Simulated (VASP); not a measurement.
Method: PBE GGA, VASP's PBE PAW potentials (set 64) (plane waves; VASP).

VASP input:

File POSCAR:
```
Zn31S32
1.0
 10.8925962356   0.0000000000   0.0000000000
  0.0000000000  10.8925962356   0.0000000000
  0.0000000000   0.0000000000  10.8925962356
Zn S
31 32
Direct
  0.5000000000   0.0000000000   0.0000000000
  0.7500000000   0.2500000000   0.0000000000
  0.7500000000   0.0000000000   0.2500000000
  0.0000000000   0.0000000000   0.0000000000
  0.2500000000   0.2500000000   0.0000000000
  0.5000000000   0.5000000000   0.0000000000
  0.7500000000   0.7500000000   0.0000000000
  0.2500000000   0.0000000000   0.2500000000
  0.5000000000   0.2500000000   0.2500000000
  0.7500000000   0.5000000000   0.2500000000
  0.5000000000   0.0000000000   0.5000000000
  0.7500000000   0.2500000000   0.5000000000
  0.7500000000   0.0000000000   0.7500000000
  0.0000000000   0.5000000000   0.0000000000
  0.2500000000   0.7500000000   0.0000000000
  0.0000000000   0.2500000000   0.2500000000
  0.2500000000   0.5000000000   0.2500000000
  0.5000000000   0.7500000000   0.2500000000
  0.0000000000   0.0000000000   0.5000000000
  0.2500000000   0.2500000000   0.5000000000
  0.7500000000   0.7500000000   0.5000000000
  0.2500000000   0.0000000000   0.7500000000
  0.5000000000   0.2500000000   0.7500000000
  0.7500000000   0.5000000000   0.7500000000
  0.0000000000   0.7500000000   0.2500000000
  0.0000000000   0.5000000000   0.5000000000
  0.2500000000   0.7500000000   0.5000000000
  0.0000000000   0.2500000000   0.7500000000
  0.2500000000   0.5000000000   0.7500000000
  0.5000000000   0.7500000000   0.7500000000
  0.0000000000   0.7500000000   0.7500000000
  0.6250000000   0.1250000000   0.1250000000
  0.8750000000   0.3750000000   0.1250000000
  0.8750000000   0.1250000000   0.3750000000
  0.1250000000   0.1250000000   0.1250000000
  0.3750000000   0.3750000000   0.1250000000
  0.6250000000   0.6250000000   0.1250000000
  0.8750000000   0.8750000000   0.1250000000
  0.3750000000   0.1250000000   0.3750000000
  0.6254310000   0.3793190000   0.3786720000
  0.8750000000   0.6250000000   0.3750000000
  0.6250000000   0.1250000000   0.6250000000
  0.8750000000   0.3750000000   0.6250000000
  0.8750000000   0.1250000000   0.8750000000
  0.1250000000   0.6250000000   0.1250000000
  0.3750000000   0.8750000000   0.1250000000
  0.1250000000   0.3750000000   0.3750000000
  0.3759780000   0.6267640000   0.3753730000
  0.6250000000   0.8750000000   0.3750000000
  0.1250000000   0.1250000000   0.6250000000
  0.3761220000   0.3793290000   0.6265310000
  0.6245090000   0.6224530000   0.6285640000
  0.8750000000   0.8750000000   0.6250000000
  0.3750000000   0.1250000000   0.8750000000
  0.6250000000   0.3750000000   0.8750000000
  0.8750000000   0.6250000000   0.8750000000
  0.1250000000   0.8750000000   0.3750000000
  0.1250000000   0.6250000000   0.6250000000
  0.3750000000   0.8750000000   0.6250000000
  0.1250000000   0.3750000000   0.8750000000
  0.3750000000   0.6250000000   0.8750000000
  0.6250000000   0.8750000000   0.8750000000
  0.1250000000   0.8750000000   0.8750000000
```

**KPOINTS**
```
kpoints
0
gamma
1 1 1
```

**INCAR**
```
# general
SYSTEM =Zn31S32
PREC   =Normal
ENCUT  =400
LREAL  =Auto   # projection in real space or not
LASPH  =.TRUE.
ISYM   =0
NELECT =562.0

# electronic loop
EDIFF  =1E-5   # SCF stop (eV)
NELM   =100   # most electronic steps
NELMIN =4
ALGO   =Fast   # Davidson, then RMM-DIIS
LMAXMIX=4   # l cut-off of mixed one-centre charges

# smearing
ISMEAR =0   # Gaussian
SIGMA  =0.05   # width (eV)

# functional
GGA    =PE   # PBE

# spin
ISPIN  =2   # spin-polarised
MAGMOM =63*0.0317
NUPDOWN=2

# ions
IBRION =2   # conjugate gradients
NSW    =60   # most ionic steps
ISIF   =2
EDIFFG =-0.03   # ionic stop

# output
LWAVE  =.FALSE.
LCHARG =.FALSE.
LORBIT =10
```

POTCAR, in this order: Zn S (PBE.64 set). Program: vasp_gam.

The run wrote:

File OSZICAR:
```
...
RMM:  18    -0.216324503378E+03    0.82767E-05   -0.21383E-05   847   0.828E-03
   1 F= -.21632450E+03 E0= -.21630534E+03  d E =-.216325E+03  mag=     2.0000
       N       E                     dE             d eps       ncg     rms          rms(c)
DAV:   1    -0.216380343579E+03   -0.55832E-01   -0.18716E+01  1520   0.734E+00    0.146E+00
RMM:   2    -0.216401678377E+03   -0.21335E-01   -0.22875E-01  1352   0.908E-01    0.416E-01
RMM:   3    -0.216405563867E+03   -0.38855E-02   -0.43516E-02  1379   0.372E-01    0.291E-01
RMM:   4    -0.216405844412E+03   -0.28055E-03   -0.75942E-03  1394   0.187E-01    0.264E-01
RMM:   5    -0.216405600687E+03    0.24373E-03   -0.19711E-03  1352   0.930E-02    0.112E-01
RMM:   6    -0.216405711956E+03   -0.11127E-03   -0.11951E-03  1363   0.489E-02    0.636E-02
RMM:   7    -0.216405686106E+03    0.25850E-04   -0.14924E-04  1275   0.260E-02    0.391E-02
RMM:   8    -0.216405679335E+03    0.67714E-05   -0.21107E-04  1262   0.185E-02    0.171E-02
RMM:   9    -0.216405678768E+03    0.56676E-06   -0.27635E-05   923   0.121E-02
   2 F= -.21640568E+03 E0= -.21638644E+03  d E =-.811754E-01  mag=     2.0000
       N       E                     dE             d eps       ncg     rms          rms(c)
DAV:   1    -0.216416054163E+03   -0.10375E-01   -0.17009E+01  1456   0.698E+00    0.142E+00
RMM:   2    -0.216435090825E+03   -0.19037E-01   -0.20395E-01  1352   0.870E-01    0.413E-01
RMM:   3    -0.216438232288E+03   -0.31415E-02   -0.35769E-02  1361   0.352E-01    0.263E-01
RMM:   4    -0.216438621114E+03   -0.38883E-03   -0.73478E-03  1406   0.181E-01    0.255E-01
RMM:   5    -0.216438405188E+03    0.21593E-03   -0.15977E-03  1352   0.883E-02    0.110E-01
RMM:   6    -0.216438490931E+03   -0.85743E-04   -0.99715E-04  1362   0.453E-02    0.606E-02
RMM:   7    -0.216438470021E+03    0.20911E-04   -0.11674E-04  1237   0.228E-02    0.366E-02
RMM:   8    -0.216438463892E+03    0.61282E-05   -0.16959E-04  1227   0.169E-02    0.177E-02
RMM:   9    -0.216438464006E+03   -0.11407E-06   -0.24402E-05   880   0.113E-02
   3 F= -.21643846E+03 E0= -.21641919E+03  d E =-.113961E+00  mag=     2.0000
       N       E                     dE             d eps       ncg     rms          rms(c)
DAV:   1    -0.216438466163E+03   -0.22711E-05   -0.91745E-01  1504   0.162E+00    0.313E-01
RMM:   2    -0.216439498430E+03   -0.10323E-02   -0.10980E-02  1352   0.200E-01    0.972E-02
RMM:   3    -0.216439666152E+03   -0.16772E-03   -0.19022E-03  1357   0.813E-02    0.602E-02
RMM:   4    -0.216439686620E+03   -0.20469E-04   -0.38564E-04  1389   0.407E-02    0.569E-02
RMM:   5    -0.216439676711E+03    0.99095E-05   -0.86593E-05  1176   0.208E-02
   4 F= -.21643968E+03 E0= -.21642040E+03  d E =-.115173E+00  mag=     2.0000
       N       E                     dE             d eps       ncg     rms          rms(c)
DAV:   1    -0.216443218102E+03   -0.35315E-02   -0.16873E+00  1408   0.230E+00    0.472E-01
RMM:   2    -0.216445684546E+03   -0.24664E-02   -0.27531E-02  1352   0.330E-01    0.144E-01
RMM:   3    -0.216446098261E+03   -0.41372E-03   -0.48451E-03  1354   0.140E-01    0.105E-01
RMM:   4    -0.216446146739E+03   -0.48478E-04   -0.10389E-03  1400   0.729E-02    0.909E-02
RMM:   5    -0.216446117955E+03    0.28783E-04   -0.23262E-04  1350   0.373E-02    0.332E-02
RMM:   6    -0.216446129366E+03   -0.11410E-04   -0.96096E-05  1190   0.174E-02    0.203E-02
RMM:   7    -0.216446126748E+03    0.26182E-05   -0.14888E-05   792   0.789E-03
   5 F= -.21644613E+03 E0= -.21642684E+03  d E =-.645004E-02  mag=     2.0000
       N       E                     dE             d eps       ncg     rms          rms(c)
DAV:   1    -0.216445506546E+03    0.62282E-03   -0.14774E+00  1416   0.215E+00    0.442E-01
RMM:   2    -0.216447716912E+03   -0.22104E-02   -0.24543E-02  1352   0.315E-01    0.132E-01
RMM:   3    -0.216448084493E+03   -0.36758E-03   -0.43202E-03  1355   0.133E-01    0.994E-02
RMM:   4    -0.216448128519E+03   -0.44026E-04   -0.94202E-04  1402   0.701E-02    0.875E-02
RMM:   5    -0.216448100676E+03    0.27843E-04   -0.21402E-04  1349   0.355E-02    0.304E-02
RMM:   6    -0.216448111280E+03   -0.10604E-04   -0.87456E-05  1183   0.166E-02    0.197E-02
RMM:   7    -0.216448108836E+03    0.24440E-05   -0.13307E-05   792   0.752E-03
   6 F= -.21644811E+03 E0= -.21642883E+03  d E =-.843212E-02  mag=     2.0000
       N       E                     dE             d eps       ncg     rms          rms(c)
DAV:   1    -0.216448844506E+03   -0.73323E-03   -0.38487E-01  1440   0.109E+00    0.192E-01
RMM:   2    -0.216449414199E+03   -0.56969E-03   -0.63319E-03  1352   0.151E-01    0.543E-02
RMM:   3    -0.216449521283E+03   -0.10708E-03   -0.11475E-03  1359   0.635E-02    0.585E-02
RMM:   4    -0.216449532856E+03   -0.11572E-04   -0.22100E-04  1393   0.318E-02    0.533E-02
RMM:   5    -0.216449520976E+03    0.11880E-04   -0.64290E-05  1076   0.167E-02    0.158E-02
RMM:   6    -0.216449524849E+03   -0.38733E-05   -0.27562E-05   892   0.822E-03
   7 F= -.21644952E+03 E0= -.21643024E+03  d E =-.141601E-02  mag=     2.0000
       N       E                     dE             d eps       ncg     rms          rms(c)
DAV:   1    -0.216447599461E+03    0.19215E-02   -0.16477E+00  1400   0.226E+00    0.400E-01
RMM:   2    -0.216450001169E+03   -0.24017E-02   -0.26998E-02  1352   0.305E-01    0.115E-01
RMM:   3    -0.216450484306E+03   -0.48314E-03   -0.50419E-03  1361   0.130E-01    0.121E-01
RMM:   4    -0.216450530748E+03   -0.46442E-04   -0.91922E-04  1404   0.640E-02    0.109E-01
RMM:   5    -0.216450482283E+03    0.48465E-04   -0.24477E-04  1344   0.327E-02    0.374E-02
RMM:   6    -0.216450498697E+03   -0.16414E-04   -0.13001E-04  1119   0.165E-02    0.236E-02
RMM:   7    -0.216450492310E+03    0.63874E-05   -0.14396E-05   823   0.834E-03
   8 F= -.21645049E+03 E0= -.21643121E+03  d E =-.238347E-02  mag=     2.0000
       N       E                     dE             d eps       ncg     rms          rms(c)
DAV:   1    -0.216450700410E+03   -0.20171E-03   -0.33759E-01  1464   0.981E-01    0.165E-01
RMM:   2    -0.216451331459E+03   -0.63105E-03   -0.68828E-03  1352   0.139E-01    0.490E-02
RMM:   3    -0.216451444967E+03   -0.11351E-03   -0.12081E-03  1359   0.594E-02    0.554E-02
RMM:   4    -0.216451464482E+03   -0.19515E-04   -0.28429E-04  1345   0.288E-02    0.578E-02
RMM:   5    -0.216451446644E+03    0.17838E-04   -0.51400E-05   957   0.137E-02    0.264E-02
RMM:   6    -0.216451451353E+03   -0.47086E-05   -0.67874E-05   973   0.878E-03
   9 F= -.21645145E+03 E0= -.21643217E+03  d E =-.959043E-03  mag=     2.0000
       N       E                     dE             d eps       ncg     rms          rms(c)
DAV:   1    -0.216448793886E+03    0.26528E-02   -0.16646E+00  1408   0.218E+00    0.376E-01
RMM:   2    -0.216451827273E+03   -0.30334E-02   -0.33979E-02  1352   0.311E-01    0.108E-01
RMM:   3    -0.216452467193E+03   -0.63992E-03   -0.66814E-03  1368   0.134E-01    0.138E-01
RMM:   4    -0.216452513108E+03   -0.45915E-04   -0.10355E-03  1430   0.635E-02    0.119E-01
RMM:   5    -0.216452435257E+03    0.77850E-04   -0.26477E-04  1334   0.311E-02    0.556E-02
RMM:   6    -0.216452447739E+03   -0.12481E-04   -0.21495E-04  1109   0.178E-02    0.218E-02
RMM:   7    -0.216452443347E+03    0.43917E-05   -0.19266E-05   841   0.105E-02
  10 F= -.21645244E+03 E0= -.21643316E+03  d E =-.195104E-02  mag=     2.0000
       N       E                     dE             d eps       ncg     rms          rms(c)
DAV:   1    -0.216452495511E+03   -0.47772E-04   -0.22831E-01  1448   0.837E-01    0.205E-01
RMM:   2    -0.216453006027E+03   -0.51052E-03   -0.57254E-03  1352   0.147E-01    0.565E-02
RMM:   3    -0.216453088158E+03   -0.82131E-04   -0.10125E-03  1355   0.628E-02    0.484E-02
RMM:   4    -0.216453101355E+03   -0.13198E-04   -0.23287E-04  1397   0.327E-02    0.475E-02
RMM:   5    -0.216453092295E+03    0.90601E-05   -0.47943E-05  1093   0.161E-02
  11 F= -.21645309E+03 E0= -.21643381E+03  d E =-.648948E-03  mag=     2.0000
```

**OUTCAR**
```
------------------------ aborting loop because EDIFF is reached ----------------------------------------
  FORCE on cell =-STRESS in cart. coord.  units (eV):
  Direction    XX          YY          ZZ          XY          YZ          ZX
  --------------------------------------------------------------------------------------
  Total      -20.8755940    -20.8548760    -20.8682025     -0.0448422     -0.0199742     -0.0034136
  in kB      -25.8794599    -25.8537758    -25.8702966     -0.0555909     -0.0247620     -0.0042318
  external PRESSURE =     -25.8678441 kB  Pullay stress =       0.0000000 kB
  volume of cell :     1292.39
      direct lattice vectors                 reciprocal lattice vectors
    10.892596236  0.000000000  0.000000000     0.091805478  0.000000000  0.000000000
     0.000000000 10.892596236  0.000000000     0.000000000  0.091805478  0.000000000
     0.000000000  0.000000000 10.892596236     0.000000000  0.000000000  0.091805478
  FREE ENERGIE OF THE ION-ELECTRON SYSTEM (eV)
  ---------------------------------------------------
  free  energy   TOTEN  =      -216.4530922951 eV

  energy  without entropy=     -216.4145283922  energy(sigma->0) =     -216.43381034

 total charge

# of ion       s       p       d       tot
------------------------------------------
    1        0.509   0.453   9.786  10.749
    2        0.506   0.454   9.789  10.749
    3        0.507   0.454   9.789  10.750
    4        0.507   0.455   9.789  10.751
    5        0.507   0.454   9.789  10.750
    6        0.505   0.452   9.789  10.746
    7        0.507   0.454   9.789  10.749
    8        0.507   0.454   9.789  10.750
    9        0.510   0.455   9.785  10.749
   10        0.509   0.454   9.785  10.748
   11        0.505   0.452   9.790  10.747
   12        0.509   0.454   9.785  10.749
   13        0.507   0.454   9.789  10.749
   14        0.509   0.453   9.786  10.748
   15        0.506   0.454   9.789  10.749
   16        0.507   0.454   9.789  10.750
   17        0.509   0.454   9.785  10.749
   18        0.509   0.454   9.785  10.749
   19        0.509   0.453   9.786  10.749
   20        0.509   0.455   9.785  10.749
   21        0.509   0.454   9.785  10.749
   22        0.507   0.454   9.789  10.749
   23        0.509   0.454   9.785  10.749
   24        0.509   0.454   9.785  10.748
   25        0.507   0.454   9.789  10.749
   26        0.505   0.452   9.789  10.746
   27        0.509   0.454   9.785  10.748
   28        0.506   0.454   9.789  10.749
   29        0.509   0.454   9.785  10.748
   30        0.509   0.454   9.785  10.748
   31        0.507   0.454   9.789  10.749
   32        1.317   2.403   0.000   3.720
   33        1.317   2.403   0.000   3.720
   34        1.317   2.403   0.000   3.720
   35        1.315   2.409   0.000   3.724
   36        1.314   2.411   0.000   3.725
   37        1.314   2.410   0.000   3.725
   38        1.315   2.409   0.000   3.724
   39        1.314   2.411   0.000   3.725
   40        1.334   2.352   0.000   3.686
   41        1.314   2.411   0.000   3.725
   42        1.314   2.411   0.000   3.725
   43        1.314   2.410   0.000   3.725
   44        1.315   2.409   0.000   3.724
   45        1.317   2.402   0.000   3.720
   46        1.317   2.403   0.000   3.720
   47        1.314   2.411   0.000   3.725
   48        1.333   2.352   0.000   3.686
   49        1.314   2.411   0.000   3.725
   50        1.317   2.403   0.000   3.720
   51        1.333   2.352   0.000   3.685
   52        1.333   2.352   0.000   3.685
   53        1.317   2.403   0.000   3.720
   54        1.317   2.403   0.000   3.720
   55        1.314   2.410   0.000   3.725
   56        1.317   2.402   0.000   3.720
   57        1.317   2.403   0.000   3.720
   58        1.314   2.410   0.000   3.725
   59        1.314   2.411   0.000   3.725
   60        1.317   2.402   0.000   3.720
   61        1.314   2.411   0.000   3.725
   62        1.317   2.403   0.000   3.720
   63        1.315   2.409   0.000   3.724
--------------------------------------------------
tot         57.911  90.871 303.404 452.186

 magnetization (x)

# of ion       s       p       d       tot
------------------------------------------
    1       -0.002   0.001   0.008   0.007
    2       -0.001  -0.000   0.005   0.004
    3       -0.001  -0.000   0.005   0.004
    4       -0.001  -0.000   0.005   0.004
    5       -0.001  -0.000   0.005   0.004
    6       -0.001  -0.000   0.003   0.002
    7       -0.001  -0.000   0.005   0.004
    8       -0.001  -0.000   0.005   0.004
    9       -0.002   0.001   0.009   0.008
   10       -0.002   0.001   0.009   0.008
   11       -0.001  -0.000   0.003   0.002
   12       -0.002   0.001   0.009   0.008
   13       -0.001  -0.000   0.005   0.004
   14       -0.002   0.001   0.008   0.007
   15       -0.001  -0.000   0.005   0.004
   16       -0.001  -0.000   0.005   0.004
   17       -0.002   0.000   0.009   0.008
   18       -0.002   0.000   0.009   0.008
...
```
(Selected blocks of OUTCAR.)

### CONTCAR
```
Zn31S32
   1.00000000000000
    10.8925962355999992    0.0000000000000000    0.0000000000000000
     0.0000000000000000   10.8925962355999992    0.0000000000000000
     0.0000000000000000    0.0000000000000000   10.8925962355999992
  Zn              S
    31    32
Direct
     0.5000396176506564    0.0001397234564323    0.0001024069403361
     0.7495267158150569    0.2503164011676401    0.9999423495136138
     0.7495476372698191    0.9996527054425416    0.2506379212985077
     0.0000255285565889    0.0000807079601120    0.0000948680637683
     0.2505751260189480    0.2505303634033145    0.0006338279748208
     0.5000489995804311    0.5000375098376681    0.0000977540510057
     0.7495551986191760    0.7496290695137267    0.0005227782915876
     0.2505597764995265    0.0007943987811053    0.2506260234509840
     0.5024676045132498    0.2531078076171543    0.2532095783623180
     0.7472029839048396    0.4977400522074200    0.2529839078455871
     0.5000119295965513    0.0000191819286014    0.5001061497282211
     0.7471833554291439    0.2530123034189852    0.4977087359114408
     0.7494869644130993    0.0006215299205466    0.7495133854532812
     0.9999895823965144    0.4999522462770221    0.0001152239974797
     0.2503772928392695    0.7497504535988281    0.9997862355594999
     0.0005135592715525    0.2505636357914422    0.2505745209927795
     0.2528060002082422    0.5023949891982025    0.2528201361341486
     0.4977346696259385    0.7474077876013236    0.2527995040929653
     0.0000080354588669    0.0001418770534025    0.4999733919438315
     0.2529088968207584    0.2529922222878036    0.5024984348140921
     0.7472690973247046    0.7472405649030754    0.5025553497946382
     0.2505499835372991    0.9996810791045605    0.7495950351302675
     0.4976861797136338    0.2529482491192658    0.7473214667320286
     0.7473361435900384    0.5022521990962797    0.7474371587662624
     0.9995380941762700    0.7496891497783849    0.2505589425069848
     0.0000752013501073    0.5000660758589264    0.5000895831351431
     0.2527933621601725    0.7474486293484246    0.4977082327625556
     0.9997256883826767    0.2503894299081059    0.7495755509268216
     0.2527639325379857    0.4978761238374317    0.7474395162045144
     0.5023811945031262    0.7472072642134013    0.7474546792303316
     0.0003970781320360    0.7496931063712201    0.7495311974589463
     0.6250839552634420    0.1250468187495152    0.1254427541702397
     0.8750425631554943    0.3747857493962444    0.1252407592859601
     0.8750428119708175    0.1252035084365278    0.3748498876068911
     0.1249995604453645    0.1250957422724745    0.1250719097723105
     0.3751364257750193    0.3751038409148797    0.1257714958799706
     0.6250540302038847    0.6250953292172124    0.1256465194866593
     0.8750356210445730    0.8752367531725337    0.1250742361064104
     0.3751474086032827    0.1257938421274606    0.3752789202428902
     0.6237558009697284    0.3765139806307416    0.3764735518281169
     0.8744778464811107    0.6250858587409890    0.3751689427378186
     0.6249407229398057    0.1257414552929499    0.6249842511235644
     0.8745728856527477    0.3749866956036094    0.6251420037723473
     0.8750515610168514    0.1249899550499499    0.8751943186154691
     0.1248658290092399    0.6253723319788566    0.1250967381376629
     0.3747704178339658    0.8753590376908946    0.1251379978128793
     0.1256699539513183    0.3751142827145968    0.3751523747844985
     0.3759244561337967    0.6242270562738753    0.3759407431056335
     0.6250299393686058    0.8744580561154693    0.3752226372719790
     0.1251536688684765    0.1250063814450792    0.6252305897200818
     0.3760738845534936    0.3762897157716704    0.6241439001198630
     0.6241137926061694    0.6240113385510618    0.6242304829399987
     0.8750688003733121    0.8752786133896545    0.6253272986766902
     0.3747806734439835    0.1250786262444527    0.8751851336360212
     0.6251210498296013    0.3749044132995037    0.8746896223827925
     0.8751374022144239    0.6253562116114577    0.8751671157907258
     0.1249877382291793    0.8753213883018653    0.3747864560299037
     0.1255700287886203    0.6251857140745521    0.6250982331170057
     0.3751264949665449    0.8744805604453035    0.6251451382688095
     0.1250341715417406    0.3746987367166499    0.8752230160767461
     0.3749255324651082    0.6251939473654522    0.8747398354253144
     0.6253178396622848    0.8752437212806859    0.8751701398160713
     0.1249417027417413    0.8752284991214834    0.8750991491899133
```

The cell is charged, with a uniform compensating background. The total energy and pressure are uncorrected for this: both depend on the zero of the potential, and the energy also on the charge's periodic images, so the pressure isn't that of a real crystal. The supercell is sampled at Γ alone, which is coarse: total energies, pressure and levels can be off, energies of defects by several tenths of an eV.

The cell is a supercell with a defect, built from ZnS (zinc blende): vac_Zn, charge +2. The total moment is held at 2 μB (NUPDOWN), and no other spin state is compared. The holes aren't bound tightly to the vacancy: the moment is 0.13 μB on each of the four sulphur atoms beside it, and the rest is spread over the whole cell. PBE tends to spread holes too far. The smearing leaves near-degenerate levels partly filled, which can hide a Jahn–Teller distortion, so this needn't be the ground state.
